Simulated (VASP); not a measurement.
# Nb3Ru (Fm-3m) in VASP: further runs

Runs on Nb3Ru. Level: r2SCAN. Tasks: single point.

Program: VASP 6.6.1. These are calculated values, not measurements. Logs are shortened: lines on timing, memory, paths and dates and some standing lists are left out, and cuts for length are marked.

**1. The cell of the first run**

The structure is cubic, space group Fm-3m (No. 225). Conventional cell: a = 6.410 Å, b = 6.410 Å, c = 6.410 Å, α = 90.00°, β = 90.00°, γ = 90.00°. Ru (site symmetry m-3m) has 14 Nb at 2.78 to 3.20 Å within 3.7 Å. Within 3.7 Å of Nb (site symmetry m-3m) lie 8 Nb at 2.78 Å and 6 Ru at 3.20 Å. Nb (site symmetry -43m) has 4 Ru at 2.78 Å and 10 Nb at 2.78 to 3.20 Å within 3.7 Å.

**2. Single point, r2SCAN**

The input, POSCAR:

```
Nb3Ru
1.0
    0.0000000000      3.2049898784      3.2049898784
    3.2049898784      0.0000000000      3.2049898784
    3.2049898784      3.2049898784      0.0000000000
Ru Nb
1 3
Direct
    0.0000000000      0.0000000000      0.0000000000
    0.5000000000      0.5000000000      0.5000000000
    0.2500000000      0.2500000000      0.2500000000
    0.7500000000      0.7500000000      0.7500000000
```

The input, INCAR.step1:

```
SYSTEM = Nb3Ru
PREC     = Accurate       ! precision mode
ENCUT    = 520            ! plane-wave cutoff, eV
ISMEAR   = -1             ! smearing method
SIGMA    = 0.05           ! smearing width, eV
LREAL    = .FALSE.        ! projectors in reciprocal space
LASPH    = .TRUE.         ! aspherical terms in the spheres
NELM     = 80             ! most SCF steps
NBANDS   = 34             ! bands
GGA      = PE             ! functional
ALGO     = Normal         ! electronic algorithm
EDIFF    = 1E-4           ! SCF threshold, eV
LWAVE    = .TRUE.         ! write WAVECAR
LCHARG   = .FALSE.        ! write CHGCAR
```

The input, INCAR.step2:

```
SYSTEM = Nb3Ru
PREC     = Accurate       ! precision mode
ENCUT    = 520            ! plane-wave cutoff, eV
EDIFF    = 1E-6           ! SCF threshold, eV
ISMEAR   = -1             ! smearing method
SIGMA    = 0.05           ! smearing width, eV
LREAL    = .FALSE.        ! projectors in reciprocal space
LASPH    = .TRUE.         ! aspherical terms in the spheres
NELM     = 80             ! most SCF steps
ALGO     = Normal         ! electronic algorithm
ISIF     = 2              ! what is computed and relaxed
LWAVE    = .FALSE.        ! write WAVECAR
LCHARG   = .FALSE.        ! write CHGCAR
METAGGA  = R2SCAN         ! meta-GGA
LMIXTAU  = .TRUE.       
NBANDS   = 34             ! bands
ISTART   = 1
```

The input, KPOINTS:

```
regular mesh
0
G
  6 6 6
  0 0 0
```

Potentials or basis: VASP PAW PBE potentials, release 64 (Ru_pv, Nb_sv).

Run with:

```sh
cat potpaw_PBE.64/Ru_pv/POTCAR potpaw_PBE.64/Nb_sv/POTCAR > POTCAR
cp INCAR.step1 INCAR
mpirun -np 1 vasp_std > vasp.out
cp INCAR.step2 INCAR
mpirun -np 1 vasp_std > vasp.out
```

OUTCAR:

```text
SYSTEM = Nb3Ru
   PREC = Accurate
   ENCUT = 520
   EDIFF = 1E-6
   ISMEAR = -1
   LREAL = .FALSE.
   LASPH = .TRUE.
   NELM = 80
   ISIF = 2
   METAGGA = R2SCAN
   ISTART = 1

 ion  position               nearest neighbor table
   1  0.000  0.000  0.000-   3 2.78   4 2.78   4 2.78   4 2.78   4 2.78   3 2.78   3 2.78   3 2.78
                             2 3.20   2 3.20   2 3.20   2 3.20   2 3.20   2 3.20
   2  0.500  0.500  0.500-   3 2.78   4 2.78   3 2.78   3 2.78   3 2.78   4 2.78   4 2.78   4 2.78
                             1 3.20   1 3.20   1 3.20   1 3.20   1 3.20   1 3.20
   3  0.250  0.250  0.250-   1 2.78   2 2.78   1 2.78   1 2.78   1 2.78   2 2.78   2 2.78   2 2.78

   4  0.750  0.750  0.750-   1 2.78   2 2.78   2 2.78   2 2.78   2 2.78   1 2.78   1 2.78   1 2.78

  LATTYP: Found a face centered cubic cell.
 ALAT       =     6.4099797568

  Lattice vectors:

 A1 = (   0.0000000000,   3.2049898784,   3.2049898784)
 A2 = (   3.2049898784,   0.0000000000,   3.2049898784)
 A3 = (   3.2049898784,   3.2049898784,   0.0000000000)

Analysis of symmetry for initial positions (statically):
=====================================================================
 Subroutine PRICEL returns:
 Original cell was already a primitive cell.

 Routine SETGRP: Setting up the symmetry group for a
 face centered cubic supercell.

 Subroutine GETGRP returns: Found 48 space group operations
 (whereof 48 operations were pure point group operations)
 out of a pool of 48 trial point group operations.

The static configuration has the point symmetry O_h .

Analysis of symmetry for dynamics (positions and initial velocities):
=====================================================================
 Subroutine PRICEL returns:
 Original cell was already a primitive cell.

 Routine SETGRP: Setting up the symmetry group for a
 face centered cubic supercell.

 Subroutine GETGRP returns: Found 48 space group operations
 (whereof 48 operations were pure point group operations)
 out of a pool of 48 trial point group operations.

The dynamic configuration has the point symmetry O_h .

 Subroutine INISYM returns: Found 48 space group operations
 (whereof 48 operations are pure point group operations),
 and found     1 'primitive' translations

----------------------------------------------------------------------------------------

                                     Primitive cell

  volume of cell :      65.8431

  direct lattice vectors                    reciprocal lattice vectors
     0.000000000  3.204989878  3.204989878    -0.156006733  0.156006733  0.156006733
     3.204989878  0.000000000  3.204989878     0.156006733 -0.156006733  0.156006733
     3.204989878  3.204989878  0.000000000     0.156006733  0.156006733 -0.156006733

  length of vectors
     4.532540153  4.532540153  4.532540153     0.270211588  0.270211588  0.270211588

  position of ions in fractional coordinates (direct lattice)
     0.000000000  0.000000000  0.000000000
     0.500000000  0.500000000  0.500000000
     0.250000000  0.250000000  0.250000000
     0.750000000  0.750000000  0.750000000

  ion indices of the primitive-cell ions
   primitive index   ion index
                 1           1
                 2           2
                 3           3
                 4           4

----------------------------------------------------------------------------------------

 KPOINTS: regular mesh

Automatic generation of k-mesh.
 Grid dimensions read from file:
 generate k-points for:    6    6    6

 Generating k-lattice:

  Cartesian coordinates                     Fractional coordinates (reciprocal lattice)
    -0.026001122  0.026001122  0.026001122     0.166666667  0.000000000  0.000000000
     0.026001122 -0.026001122  0.026001122     0.000000000  0.166666667  0.000000000
     0.026001122  0.026001122 -0.026001122     0.000000000  0.000000000  0.166666667

  Length of vectors
     0.045035265  0.045035265  0.045035265

  Shift w.r.t. Gamma in fractional coordinates (k-lattice)
     0.000000000  0.000000000  0.000000000

 Subroutine IBZKPT returns following result:
 ===========================================

 Found     16 irreducible k-points:

 Following reciprocal coordinates:
            Coordinates               Weight
  0.000000  0.000000  0.000000      1.000000
  0.166667  0.000000  0.000000      8.000000
  0.333333  0.000000  0.000000      8.000000
  0.500000  0.000000  0.000000      4.000000
  0.166667  0.166667  0.000000      6.000000
  0.333333  0.166667  0.000000     24.000000
[... 8 lines left out ...]
 -0.333333  0.333333  0.166667     24.000000
 -0.333333  0.500000  0.166667     12.000000
   k-points           NKPTS =     16   k-points in BZ     NKDIM =     16   number of bands    NBANDS=     34
   number of dos      NEDOS =    301   number of ions     NIONS =      4
   total plane-waves  NPLWV =  46656
   dimension x,y,z NGX =    36 NGY =   36 NGZ =   36
   dimension x,y,z NGXF=    72 NGYF=   72 NGZF=   72
   ions per type =               1   3
   NGX,Y,Z   is equivalent  to a cutoff of  13.20, 13.20, 13.20 a.u.
   NGXF,Y,Z  is equivalent  to a cutoff of  26.41, 26.41, 26.41 a.u.
 SYSTEM =  Nb3Ru
   PREC   = accura    normal or accurate (medium, high low for compatibility)
   ISTART =      1    job   : 0-new  1-cont  2-samecut
   ICHARG =      0    charge: 1-file 2-atom 10-const
   ISPIN  =      1    spin polarized calculation?
   LNONCOLLINEAR =      F non collinear calculations
   LSORBIT =      F    spin-orbit coupling
   LASPH  =      T    aspherical Exc in radial PAW
   ENCUT  =  520.0 eV  38.22 Ry    6.18 a.u.   8.43  8.43  8.43*2*pi/ulx,y,z
   NELM   =     80;   NELMIN=  2; NELMDL=  0     # of ELM steps
   EDIFF  = 0.1E-05   stopping-criterion for ELM
   LREAL  =      F    real-space projection
   EDIFFG = 0.1E-04   stopping-criterion for IOM
   NSW    =      0    number of steps for IOM
   IBRION =     -1    ionic relax: 0-MD 1-quasi-New 2-CG
   NFREE  =      0    steps in history (QN), initial steepest desc. (CG)
   ISIF   =      2    stress and relaxation
   ISYM   =      2    0-nonsym 1-usesym 2-fastsym
   POTIM  = 0.5000    time-step for ionic-motion
   TEBEG  =    0.0;   TEEND  =   0.0 temperature during run
   PSTRESS=    0.0 pullay stress
   NELECT =      53.0000    total number of electrons
   NUPDOWN=      -1.0000    fix difference up-down
   EMIN   =  10.00;   EMAX   =-10.00  energy-range for DOS
   EFERMI =   0.00;   METHOD = LEGACY
   ISMEAR =    -1;   SIGMA  =   0.05  broadening in eV -4-tet -1-fermi 0-gaus
   EFERMI_NEDOS =   21; number of points for ismear=-14 and -15
   IALGO  =     38    algorithm
   IMIX   =      4    mixing-type and parameters
     AMIX     =   0.40;   BMIX     =  1.00
     AMIX_MAG =   1.60;   BMIX_MAG =  1.00
  volume/ion in A,a.u.               =      16.46       111.08
  Fermi-wavevector in a.u.,A,eV,Ry     =   1.522872  2.877811 31.553812  2.319140
  Thomas-Fermi vector in A             =   2.631392
   LORBIT       =      0    0 simple, 1 ext, 2 COOP (PROOUT), +10 PAW based schemes
   METAGGA = R2SCAN    functional components
   LHFCALC =     F    Hartree Fock is set to
   AEXX    =    0.0000 exact exchange contribution
   IVDW    =     0    specifies the selected vdW correction
   LEPSILON=     F    determine dielectric tensor
   LRPA    =     F    only Hartree local field effects (RPA)
 non-spin polarized calculation
  energy-cutoff  :      520.00
  volume of cell :       65.84
 maximum number of plane-waves:      1807
 NGX is ok and might be reduce to    36
   NGX = 17   NGY = 17   NGZ = 17

 number of electron      52.9999998 magnetization

 Free energy of the ion-electron system (eV)
  ---------------------------------------------------
  ext. energy  EPLUGINS =         0.00000000
  ---------------------------------------------------
  free energy    TOTEN  =      -100.92761867 eV

  energy without entropy =     -100.90903860  energy(sigma->0) =     -100.91832864

 E-fermi :  11.9623     XC(G=0): -14.1611

 val. band max:       11.9299181005   @ k =   0.5000   0.3333   0.1667
 cond. band min:      12.0246832486   @ k =   0.1667   0.0000   0.0000
 fundamental gap:      0.0947651482
 Fermi energy:        11.9623385493

 k-point     1 :       0.0000    0.0000    0.0000
  band No.  band energies     occupation
      1     -44.5175      2.00000
      2     -44.3561      2.00000
      3     -43.7282      2.00000
      4     -32.0566      2.00000
      5     -32.0566      2.00000
      6     -32.0566      2.00000
[... 26 lines left out ...]
     33      16.3907      0.00000
     34      16.9227      0.00000

 k-point     2 :       0.1667    0.0000    0.0000
  band No.  band energies     occupation
      1     -44.5005      2.00000
      2     -44.3624      2.00000
      3     -43.7404      2.00000
      4     -32.0570      2.00000
      5     -32.0570      2.00000
      6     -32.0556      2.00000
[... 26 lines left out ...]
     33      16.0243      0.00000
     34      16.0243      0.00000

 k-point     3 :       0.3333    0.0000    0.0000
  band No.  band energies     occupation
      1     -44.4596      2.00000
      2     -44.3806      2.00000
      3     -43.7665      2.00000
      4     -32.0577      2.00000
      5     -32.0577      2.00000
      6     -32.0536      2.00000
[... 26 lines left out ...]
     33      15.7938      0.00000
     34      15.7938      0.00000
[... 408 lines left out ...]
 k-point    15 :      -0.3333    0.3333    0.1667
  band No.  band energies     occupation
      1     -44.4094      2.00000
      2     -44.4041      2.00000
      3     -43.7963      2.00000
      4     -32.0595      2.00000
      5     -32.0556      2.00000
      6     -32.0543      2.00000
[... 26 lines left out ...]
     33      15.6387      0.00000
     34      15.9450      0.00000

 k-point    16 :      -0.3333    0.5000    0.1667
  band No.  band energies     occupation
      1     -44.4128      2.00000
      2     -44.3957      2.00000
      3     -43.8017      2.00000
      4     -32.0602      2.00000
      5     -32.0577      2.00000
      6     -32.0519      2.00000
[... 26 lines left out ...]
     33      15.4989      0.00000
     34      15.9039      0.00000

------------------------ aborting loop because EDIFF is reached ----------------------------------------

  FORCE on cell =-STRESS in cart. coord.  units (eV):
  Direction    XX          YY          ZZ          XY          YZ          ZX
  --------------------------------------------------------------------------------------
  -------------------------------------------------------------------------------------
  Total        0.9036453      0.9036453      0.9036453      0.0000000     -0.0000000     -0.0000000
  in kB       21.9886511     21.9886511     21.9886511      0.0000000     -0.0000000     -0.0000000
  external PRESSURE =      21.9886511 kB  Pullay stress =       0.0000000 kB

 VOLUME and BASIS-vectors are now :
 -----------------------------------------------------------------------------
  energy-cutoff  :      520.00
  volume of cell :       65.84
      direct lattice vectors                 reciprocal lattice vectors
     0.000000000  3.204989878  3.204989878    -0.156006733  0.156006733  0.156006733
     3.204989878  0.000000000  3.204989878     0.156006733 -0.156006733  0.156006733
     3.204989878  3.204989878  0.000000000     0.156006733  0.156006733 -0.156006733

 POSITION                                       TOTAL-FORCE (eV/Angst)
 -----------------------------------------------------------------------------------
      0.00000      0.00000      0.00000        -0.000000     -0.000000     -0.000000
      3.20499      3.20499      3.20499        -0.000000     -0.000000     -0.000000
      1.60249      1.60249      1.60249        -0.000000     -0.000000     -0.000000
      4.80748      4.80748      4.80748         0.000000      0.000000      0.000000
 -----------------------------------------------------------------------------------
    total drift:                                0.000000      0.000000      0.000000

  FREE ENERGIE OF THE ION-ELECTRON SYSTEM (eV)
  ---------------------------------------------------
  free  energy   TOTEN  =      -100.9276186725 eV

  energy  without entropy=     -100.9090386012  energy(sigma->0) =     -100.91832864
```

Run time: 84 s. Hardware: 1 thread of Intel Xeon 6975P-C (Granite Rapids), shared host; peak memory 0.22 GiB.

What came out:

```yaml
Free_energy: -100.9276 eV
Pressure: 2.2 GPa
```

Caveat: the PAW data sets were made with another functional, which shifts forces and pressure a little.

**3. Single point, r2SCAN**

This run uses another cell than the first one, of 16.63 Å³/atom, 1.010 times its volume.

The input, POSCAR:

```
Nb3Ru
1.0
    0.0000000000      3.2157449586      3.2157449586
    3.2157449586      0.0000000000      3.2157449586
    3.2157449586      3.2157449586      0.0000000000
Ru Nb
1 3
Direct
    0.0000000000      0.0000000000      0.0000000000
    0.5000000000      0.5000000000      0.5000000000
    0.2500000000      0.2500000000      0.2500000000
    0.7500000000      0.7500000000      0.7500000000
```

The input, INCAR.step1:

```
  PREC = Accurate
  ENCUT = 520
  ISMEAR = -1
  SIGMA = 0.05
  LREAL = False
  LASPH = True
  NELM = 80
  NBANDS = 34
  GGA = PE
  ALGO = Normal
  EDIFF = 1E-4
  LWAVE = True
  LCHARG = False
```

The input, INCAR.step2:

```
  PREC = Accurate
  ENCUT = 520
  EDIFF = 1E-6
  ISMEAR = -1
  SIGMA = 0.05
  LREAL = False
  LASPH = True
  NELM = 80
  ALGO = Normal
  ISIF = 2
  LWAVE = False
  LCHARG = False
  METAGGA = R2SCAN
  LMIXTAU = True
  NBANDS = 34
  ISTART = 1
```

The input, KPOINTS:

```
Automatic mesh
0
Gamma
  6 6 6
```

Potentials or basis: VASP PAW PBE potentials, release 64 (Ru_pv, Nb_sv).

Run with:

```sh
cat potpaw_PBE.64/Ru_pv/POTCAR potpaw_PBE.64/Nb_sv/POTCAR > POTCAR
cp INCAR.step1 INCAR
mpirun -np 1 vasp_std > vasp.out
cp INCAR.step2 INCAR
mpirun -np 1 vasp_std > vasp.out
```

It took 81 s on 1 thread of Intel Xeon 6975P-C (Granite Rapids), shared host; peak memory 0.22 GiB.

Results (log left out):

| Quantity | Value |
| --- | --- |
| Free energy | -100.9324 eV |
| Pressure | 0.0 GPa |

Levels at points of the mesh, in eV from the Fermi level:
```csv
k point,band 23,band 24,band 25,band 26,band 27,band 28,band 29,band 30,band 31,band 32
"(0.00, 0.00, 0.00)",-1.83,-1.83,-0.31,-0.31,-0.31,1.11,1.11,4.13,4.13,4.38
"(0.50, 0.00, 0.00)",-2.24,-2.24,-1.64,-1.56,-1.56,1.69,1.69,2.47,2.47,3.26
"(0.50, 0.50, 0.00)",-1.53,-0.32,-0.32,0.40,0.61,0.61,1.47,2.12,2.12,2.55
```

Caveat: the PAW data sets were made with another functional, which shifts forces and pressure a little.

**4. Single point, r2SCAN**

This run uses another cell than the first one, of 16.79 Å³/atom, 1.020 times its volume.

The input, POSCAR:

```
Nb3Ru
1.0
    0.0000000000      3.2264285752      3.2264285752
    3.2264285752      0.0000000000      3.2264285752
    3.2264285752      3.2264285752      0.0000000000
Ru Nb
1 3
Direct
    0.0000000000      0.0000000000      0.0000000000
    0.5000000000      0.5000000000      0.5000000000
    0.2500000000      0.2500000000      0.2500000000
    0.7500000000      0.7500000000      0.7500000000
```

The input, INCAR.step1:

```
ALGO     = Normal         # electronic algorithm
EDIFF    = 1E-4           # SCF threshold, eV
ENCUT    = 520            # plane-wave cutoff, eV
GGA      = PE             # functional
ISMEAR   = -1             # smearing method
LASPH    = T              # aspherical terms in the spheres
LCHARG   = F              # write CHGCAR
LREAL    = F              # projectors in reciprocal space
LWAVE    = T              # write WAVECAR
NBANDS   = 34             # bands
NELM     = 80             # most SCF steps
PREC     = Accurate       # precision mode
SIGMA    = 0.05           # smearing width, eV
```

The input, INCAR.step2:

```
ALGO     = Normal         # electronic algorithm
EDIFF    = 1E-7           # SCF threshold, eV
ENCUT    = 520            # plane-wave cutoff, eV
ISIF     = 2              # what is computed and relaxed
ISMEAR   = -1             # smearing method
ISTART   = 1            
LASPH    = T              # aspherical terms in the spheres
LCHARG   = F              # write CHGCAR
LMIXTAU  = T            
LREAL    = F              # projectors in reciprocal space
LWAVE    = F              # write WAVECAR
METAGGA  = R2SCAN         # meta-GGA
NBANDS   = 34             # bands
NELM     = 80             # most SCF steps
PREC     = Accurate       # precision mode
SIGMA    = 0.05           # smearing width, eV
```

The input, KPOINTS:

```
k-points
0
Gamma
  6 6 6
```

Run with:

```sh
cat potpaw_PBE.64/Ru_pv/POTCAR potpaw_PBE.64/Nb_sv/POTCAR > POTCAR
cp INCAR.step1 INCAR
mpirun -np 1 vasp_std > vasp.out
cp INCAR.step2 INCAR
mpirun -np 1 vasp_std > vasp.out
```

Run time: 83 s. Hardware: 1 thread of Intel Xeon 6975P-C (Granite Rapids), shared host; peak memory 0.23 GiB.

It converged, with:

| Property | Result |
| --- | --- |
| Free energy | -100.9281 eV |
| Pressure | -2.2 GPa |

Levels at points of the mesh, in eV from the Fermi level:
```tsv
k point	band 24	band 25	band 26	band 27	band 28	band 29	band 30	band 31
(0.00, 0.00, 0.00)	-1.81	-0.30	-0.30	-0.30	1.10	1.10	4.09	4.09
(0.50, 0.00, 0.00)	-2.21	-1.62	-1.53	-1.53	1.68	1.68	2.44	2.44
(0.50, 0.50, 0.00)	-0.31	-0.31	0.40	0.61	0.61	1.44	2.07	2.07
```

Caveat: the PAW data sets were made with another functional, which shifts forces and pressure a little.

**5. Summary**

```csv
cell,gap on the mesh (eV),pressure (GPa)
"a = 4.533 Å, angles 60.0°, 4 atoms",none,2.2
"a = 4.548 Å, angles 60.0°, 4 atoms",none,0.0
"a = 4.563 Å, angles 60.0°, 4 atoms",none,-2.2
```

Alike in all rows: task single point; level r2SCAN; potentials or basis VASP PAW PBE potentials, release 64 (Ru_pv, Nb_sv); no spin polarisation; k mesh 6 × 6 × 6; cutoff (eV) 520; smearing fermi-dirac 0.05 eV.

Caveats: the PAW data sets were made with another functional, which shifts forces and pressure a little.

Total energies depend on the potentials used, so only differences within one code and one set of settings carry meaning.
